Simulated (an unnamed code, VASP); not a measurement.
# Ta2NF2 in two plane-wave programs, part 2 of 2

Wanted: the spread between two codes on one cell, functional and k mesh. The cell is taken from a series of runs on this material, whose earlier steps may have relaxed, scaled, displaced or heated it; both programs get it as it stands.

VASP 6.6.1 and the unnamed code.

So far. Step 2 (VASP: single point, PBE, pair 1): The run ends at a pressure of 6.49 GPa, with forces up to 4.3 eV/Å.

## 5. VASP: single point, PBE, pair 2

Level of this step: PBE; plane waves and PAW (N, Ta_pv, F) (VASP).

With cell and atoms fixed, the geometry can't cause a difference; cores, projectors, grids and the points listed under the comparison can. This pair takes another cell of the material, with 10 atoms against 5 for the pair before.

INCAR

```
SYSTEM = Ta2NF2
PREC = Accurate
ENCUT = 520
EDIFF = 1E-06
NELM = 120
ISMEAR = 1
SIGMA = 0.15
LREAL = .FALSE.
ALGO = Normal
GGA = PE
NBANDS = 51
LASPH = .TRUE.
LORBIT = 11
LWAVE = .FALSE.
LCHARG = .FALSE.
ISIF = 2
LDIPOL = .TRUE.
IDIPOL = 3
DIPOL = 0.5 0.5 0.301
LVHAR = .TRUE.
GGA_COMPAT = .FALSE.
NELMDL = -8
KPAR = 2
```

POSCAR

```
Ta2NF2
1.0
    3.3026445160      0.0000000000      0.0000000000
    0.0000000000      5.7203481010      0.0000000000
    0.0000000000      0.0000000000     33.2000000000
N Ta F
2 4 4
Direct
    0.0000000000      0.0000000000      0.3012048193
    0.5000000000      0.5000000000      0.3012048193
    0.0000000000      0.3333333333      0.3310637257
    0.5000000000      0.8333333333      0.3310637257
    0.5000000000      0.1666666667      0.2713459129
    0.0000000000      0.6666666667      0.2713459129
    0.5000000000      0.1666666667      0.3712001814
    0.0000000000      0.6666666667      0.3712001814
    0.0000000000      0.3333333333      0.2312094572
    0.5000000000      0.8333333333      0.2312094572
```

KPOINTS

```
Automatic mesh
0
Gamma
12 6 1
0 0 0
```

PAW data sets: N, Ta_pv and F (PBE family, release 64).

The run is started by

```bash
$ mpirun -np 2 vasp_std
```

Numbers of over 12 decimals in the logs are rounded to 6 here.

What it wrote:

```text
[banner, memory and clock lines left out]
running    2 mpi-ranks, on    1 nodes
[...]
LDA part: xc-table for (Slater+PW92), standard interpolation
 POSCAR, INCAR and KPOINTS ok, starting setup
[...]
entering main loop
       N       E                     dE             d eps       ncg     rms          rms(c)
DAV:   1     0.783622588380E+03    0.78362E+03   -0.40136E+04  3576   0.128E+03
DAV:   2     0.549198393966E+01   -0.77813E+03   -0.75894E+03  3960   0.324E+02
DAV:   3    -0.938313460928E+02   -0.99323E+02   -0.98188E+02  3404   0.116E+02
DAV:   4    -0.971741527200E+02   -0.33428E+01   -0.33041E+01  3688   0.225E+01
[...]
DAV:  25    -0.863708254628E+02   -0.18517E-05   -0.81376E-08  2016   0.982E-04    0.254E-04
DAV:  26    -0.863708270771E+02   -0.16144E-05   -0.90469E-08  2069   0.741E-04    0.129E-04
DAV:  27    -0.863708272151E+02   -0.13800E-06   -0.80335E-09  1834   0.347E-04
   1 F= -.86370827E+02 E0= -.86373700E+02  d E =0.861903E-02
```

Hardware: 2 MPI ranks of Intel Xeon 6975P-C (Granite Rapids), shared host.

Parts of OUTCAR (step 5):

```text
  Total        0.0456844      0.6507259      0.0475266      0.0000000     -0.0579809      0.0000000
  in kB        0.1166961      1.6622115      0.1214018      0.0000000     -0.1481061      0.0000000
  external PRESSURE =       0.6334365 kB  Pullay stress =       0.0000000 kB

 POSITION                                       TOTAL-FORCE (eV/Angst)
 -----------------------------------------------------------------------------------
      0.00000      0.00000     10.00000         0.000000     -0.000000      0.000000
      1.65132      2.86017     10.00000         0.000000     -0.000000      0.000000
      0.00000      1.90678     10.99132         0.000000     -0.017941      0.031422
      1.65132      4.76696     10.99132         0.000000     -0.017941      0.031422
      1.65132      0.95339      9.00868         0.000000      0.017941     -0.031422
      0.00000      3.81357      9.00868         0.000000      0.017941     -0.031422
      1.65132      0.95339     12.32385         0.000000      0.001403      0.016062
      0.00000      3.81357     12.32385         0.000000      0.001403      0.016062
      0.00000      1.90678      7.67615         0.000000     -0.001403     -0.016062
      1.65132      4.76696      7.67615        -0.000000     -0.001403     -0.016062
 -----------------------------------------------------------------------------------
    total drift:                                0.000000     -0.000000     -0.000143

  FREE ENERGIE OF THE ION-ELECTRON SYSTEM (eV)
  ---------------------------------------------------
  free  energy   TOTEN  =       -86.3708272151 eV

  energy  without entropy=      -86.3794462495  energy(sigma->0) =      -86.37370023

[... 3 further parts left out ...]
[key lines of the parts left out:]
E-fermi :  -1.6663
```

The run ends at a pressure of 0.06 GPa, with forces up to 0.036 eV/Å.

## 6. The unnamed code: single point, PBE, pair 2

The same cell, functional, mesh and smearing now go to the unnamed code, which takes its cutoff from its data sets.

The cell is taken from a series of runs on this material, whose earlier steps may have relaxed, scaled, displaced or heated it; both programs get it as it stands.

input.yaml

```yaml
crystal:
  lattice:
    - [3.302644516, 0.0, 0.0]
    - [0.0, 5.720348101, 0.0]
    - [0.0, 0.0, 33.2]
  atoms:
    - { symbol: "N", position: [0.0, 0.0, 0.3012048193] }
    - { symbol: "N", position: [0.5, 0.5, 0.3012048193] }
    - { symbol: Ta, position: [1.0, 0.3333333333, 0.3310637257] }
    - { symbol: Ta, position: [0.5, 0.8333333333, 0.3310637257] }
    - { symbol: Ta, position: [0.5, 0.1666666667, 0.2713459129] }
    - { symbol: Ta, position: [1.0, 0.6666666667, 0.2713459129] }
    - { symbol: F, position: [0.5, 0.1666666667, 0.3712001814] }
    - { symbol: F, position: [1.0, 0.6666666667, 0.3712001814] }
    - { symbol: F, position: [1.0, 0.3333333333, 0.2312094572] }
    - { symbol: F, position: [0.5, 0.8333333333, 0.2312094572] }
  periodic: [true, true, false]
kpoints:
  mp_grid: { grid: [12, 6, 1] }
hamiltonian:
  xc: pbe
scf:
  occupations: { method: methfessel_paxton, width: 0.15 }
output:
  forces: true
  stress: true
  eigenvalues: true
```

The run is started by

```bash
$ dft run input.yaml --threads 8 --pin off --max-ram 14336MiB --backend cpu --events-out ev --progress --plain --runs-dir out
```

What it wrote:

```text
[...]
Crystal: 10 atoms, lattice volume = 627.224 Å³
Basis set: ecut = 420 eV, 12295 PW (Γ), exchange–correlation on 48×80×450 points (8 copies of the dense FFT grid, shifted against one another)
Bands: 55, of which v1, the nominal top of the filled ones, is band 45 counted from 1 (44 counted from 0)
Symmetry: 8 space group operations
[...]
k-points: 28 of 72
[...]
k-point 1: bands = [... 41 lower, -6.2166, -5.9153, -4.1441, -3.7050, -3.6983, -3.4276, -2.6611, -2.4479, ... 6 higher]
  k-point 2: bands = [... 41 lower, -6.5398, -5.5339, -4.3112, -4.0514, -3.9791, -2.9591, -2.7610, -2.5869, ... 6 higher]
  k-point 27: bands = [... 41 lower, -7.4441, -3.4310, -3.4310, -3.3280, -3.3280, -2.6754, -2.6754, -1.8931, ... 6 higher]
  ° read free of the cell's end (the report's vacuum.weakly_bound_levels)
[key lines of the parts left out:]
SCF converged after 7 iterations
Free energy (F): -43734.495697 eV
Fermi energy:    -3.647280 eV
P = ½ c Tr σ = -0.0012 N/m
```

Elapsed: 9 s, on 8 threads of Arm Neoverse V2, shared host; peak memory 2.2 GiB.

## 7. Comparison

What differs besides the data sets and the points named for the pairs above, as far as they apply: the data sets hold 90 valence electrons in the unnamed code (on its default PAW (the set named soft_2) files) and 82 in VASP. Total energies have different zeros and are not compared.

The largest component of a force difference here is 43 meV/Å. Where the cell holds vacuum, a pressure given here is an average over it and none of the material.

## 8. Further runs

Further runs change the set-up of one program: the unnamed code's method, potentials or start, or VASP's data sets, cutoff or form of LDA. The table gives that difference for each run.

```tsv
run	r.m.s. force difference (meV/Å)
as above	17
VASP with the data sets N, Ta_sv_GW and F	10
```

## 9. VASP: single point, PBE, pair 3

A single point takes one fixed geometry, so differences don't come from the geometry; what else differs is listed under the comparison.

INCAR is that of step 5.

POSCAR

```
Ta2NF2
1.0
    3.3026445160      0.0000000000      0.0000000000
    0.0000000000      5.7203481010      0.0000000000
    0.0000000000      0.0000000000     33.2000000000
N Ta F
2 4 4
Direct
    0.0000000000      0.9982858854      0.3000367598
    0.5000000000      0.5017141146      0.3023728788
    0.0000000000      0.3309568931      0.3311004701
    0.5000000000      0.8357097735      0.3310269813
    0.5000000000      0.1690431069      0.2713091685
    0.0000000000      0.6642902265      0.2713826573
    0.5000000000      0.1658410919      0.3716298205
    0.0000000000      0.6674922415      0.3707705423
    0.0000000000      0.3341589081      0.2307798181
    0.5000000000      0.8325077585      0.2316390963
```

KPOINTS is that of step 5.

The run is started by

```bash
$ mpirun -np 2 vasp_std
```

What it wrote:

```text
[... set-up lines as in an earlier step ...]
 entering main loop
       N       E                     dE             d eps       ncg     rms          rms(c)
DAV:   1     0.782264585812E+03    0.78226E+03   -0.40148E+04  3584   0.128E+03
DAV:   2     0.549947125897E+01   -0.77677E+03   -0.75749E+03  3946   0.324E+02
DAV:   3    -0.938369364480E+02   -0.99336E+02   -0.98169E+02  3415   0.116E+02
DAV:   4    -0.971744378040E+02   -0.33375E+01   -0.33010E+01  3640   0.225E+01
[...]
DAV:  27    -0.863761927907E+02   -0.31319E-05   -0.11805E-07  2061   0.974E-04    0.161E-04
DAV:  28    -0.863761941916E+02   -0.14009E-05   -0.43978E-08  2021   0.583E-04    0.829E-05
DAV:  29    -0.863761945664E+02   -0.37480E-06   -0.85126E-09  1887   0.307E-04
   1 F= -.86376195E+02 E0= -.86379048E+02  d E =0.856163E-02
```

OUTCAR, selected parts (step 9):

```text
  Total       -0.0388598      0.5766955      0.1270909      0.0000000     -0.0195160      0.0000000
  in kB       -0.0992632      1.4731087      0.3246404      0.0000000     -0.0498516      0.0000000
  external PRESSURE =       0.5661620 kB  Pullay stress =       0.0000000 kB

 POSITION                                       TOTAL-FORCE (eV/Angst)
 -----------------------------------------------------------------------------------
      0.00000      5.71054      9.96122         0.000000     -0.003504     -0.026039
      1.65132      2.86998     10.03878         0.000000      0.003504      0.026039
      0.00000      1.89319     10.99254         0.000000     -0.150205      0.069410
      1.65132      4.78055     10.99010         0.000000      0.125700      0.036522
      1.65132      0.96699      9.00746         0.000000      0.150205     -0.069410
      0.00000      3.79997      9.00990         0.000000     -0.125700     -0.036522
      1.65132      0.94867     12.33811         0.000000     -0.001246      0.029392
      0.00000      3.81829     12.30958         0.000000      0.007567      0.000904
      0.00000      1.91151      7.66189         0.000000      0.001246     -0.029392
      1.65132      4.76223      7.69042         0.000000     -0.007567     -0.000904
 -----------------------------------------------------------------------------------
    total drift:                                0.000000     -0.000043      0.000010

  FREE ENERGIE OF THE ION-ELECTRON SYSTEM (eV)
  ---------------------------------------------------
  free  energy   TOTEN  =       -86.3761945664 eV

  energy  without entropy=      -86.3847561949  energy(sigma->0) =      -86.37904844

[... 2 parts as in an earlier step ...]

[... 1 further part left out ...]
[key lines of the parts left out:]
E-fermi :  -1.6706
```

The run ends at a pressure of 0.06 GPa, with forces up to 0.17 eV/Å.

## 10. The unnamed code: single point, PBE, pair 3

The same cell, functional, mesh and smearing now go to the unnamed code, which takes its cutoff from its data sets.

The cell is taken from a series of runs on this material, whose earlier steps may have relaxed, scaled, displaced or heated it; both programs get it as it stands.

input.yaml

```yaml
crystal:
  lattice:
    - [3.302644516, 0.0, 0.0]
    - [0.0, 5.720348101, 0.0]
    - [0.0, 0.0, 33.2]
  atoms:
    - { symbol: "N", position: [0.0, -0.0017141146, 0.3000367598] }
    - { symbol: "N", position: [0.5, 0.5017141146, 0.3023728788] }
    - { symbol: Ta, position: [1.0, 0.3309568931, 0.3311004701] }
    - { symbol: Ta, position: [0.5, 0.8357097735, 0.3310269813] }
    - { symbol: Ta, position: [0.5, 0.1690431069, 0.2713091685] }
    - { symbol: Ta, position: [1.0, 0.6642902265, 0.2713826573] }
    - { symbol: F, position: [0.5, 0.1658410919, 0.3716298205] }
    - { symbol: F, position: [1.0, 0.6674922415, 0.3707705423] }
    - { symbol: F, position: [1.0, 0.3341589081, 0.2307798181] }
    - { symbol: F, position: [0.5, 0.8325077585, 0.2316390963] }
  periodic: [true, true, false]
kpoints:
  mp_grid: { grid: [12, 6, 1] }
hamiltonian:
  xc: pbe
scf:
  occupations: { method: methfessel_paxton, width: 0.15 }
output:
  forces: true
  stress: true
  eigenvalues: true
```

The run is started by

```bash
$ dft run input.yaml --threads 8 --pin off --max-ram 14336MiB --backend cpu --events-out ev --progress --plain --runs-dir out
```

What it wrote:

```text
[...]
Crystal: 10 atoms, lattice volume = 627.224 Å³
Basis set: ecut = 420 eV, 12295 PW (Γ), exchange–correlation on 48×80×450 points (8 copies of the dense FFT grid, shifted against one another)
Bands: 55, of which v1, the nominal top of the filled ones, is band 45 counted from 1 (44 counted from 0)
Symmetry: 4 space group operations
[...]
k-points: 28 of 72
[...]
k-point 1: bands = [... 41 lower, -6.2161, -5.9172, -4.1469, -3.7304, -3.7093, -3.4153, -2.6875, -2.4505, ... 6 higher]
  k-point 2: bands = [... 41 lower, -6.5372, -5.5377, -4.3166, -4.0873, -3.9679, -2.9594, -2.7781, -2.5647, ... 6 higher]
  k-point 27: bands = [... 41 lower, -7.4407, -3.4388, -3.4388, -3.3339, -3.3339, -2.6815, -2.6815, -1.8915, ... 6 higher]
  ° read free of the cell's end (the report's vacuum.weakly_bound_levels)
[key lines of the parts left out:]
SCF converged after 7 iterations
Free energy (F): -43734.501135 eV
Fermi energy:    -3.651511 eV
P = ½ c Tr σ = -0.0691 N/m
```

Elapsed: 9.1 s, on 8 threads of Arm Neoverse V2, shared host; peak memory 2.2 GiB.

## 11. Differences

What differs besides the data sets and the points named for the pairs above, as far as they apply: the data sets hold 90 valence electrons in the unnamed code (on its default PAW (the set named soft_2) files) and 82 in VASP. Total energies have different zeros and are not compared.

Forces (eV/Å; atoms numbered as in POSCAR):

```tsv
atom	unnamed code x, y, z	VASP x, y, z
N1	0.000, -0.003, -0.028	0.000, -0.004, -0.026
N2	0.000, 0.003, 0.028	0.000, 0.004, 0.026
Ta3	0.000, -0.150, 0.026	0.000, -0.150, 0.069
Ta4	0.000, 0.124, -0.005	0.000, 0.126, 0.037
Ta5	0.000, 0.150, -0.026	0.000, 0.150, -0.069
Ta6	0.000, -0.124, 0.005	0.000, -0.126, -0.037
F7	0.000, -0.002, 0.010	0.000, -0.001, 0.029
F8	0.000, 0.009, -0.019	0.000, 0.008, 0.001
F9	0.000, 0.002, -0.010	0.000, 0.001, -0.029
F10	0.000, -0.009, 0.019	0.000, -0.008, -0.001
```

The forces differ by 17 meV/Å r.m.s., which is 30.6 % of the r.m.s. force of 0.055 eV/Å (both taken over all components). Where the cell holds vacuum, a pressure given here is an average over it and none of the material.

## 12. What came out

```
r.m.s. force difference (single point, PBE, pair 1) : 1.0 % of the r.m.s. force
r.m.s. force difference (single point, PBE, pair 2) : 17 meV/Å
r.m.s. force difference (single point, PBE, pair 3) : 17 meV/Å
```

What this shows: The r.m.s. force difference is 17 meV/Å (single point, PBE, pair 2), beyond the 12 meV/Å picked in this series as the mark of a large difference. The data sets hold unlike numbers of valence electrons (45 in the unnamed code and 41 in VASP and 90 in the unnamed code and 82 in VASP), so part of the differences may come from the potentials. Single point, PBE, pair 2, VASP with the data sets N, Ta_sv_GW and F: r.m.s. force difference goes from 17 to 10 meV/Å. What causes the difference of the single point, PBE, pair 3 pair stays open here. 3 further pairs of this series are not shown here. Such differences can come from data sets, numerical settings and the points named under the comparisons, not from the functional's error against experiment.

[Lines on the potential files, build, host, timing and source positions are cut from VASP's logs without a mark.]

[Logs are printed without paths, hosts, clocks, repeated set-up lines and the standing remarks that a program may print on its own settings, such as how far it seeks lower states.]

[Hosts, paths, dates, database ids (printed as entryN), source tags and the programs' standing remarks are cut or masked in the printed files.]

[VASP runs that did not converge can be left out without a line of their own.]
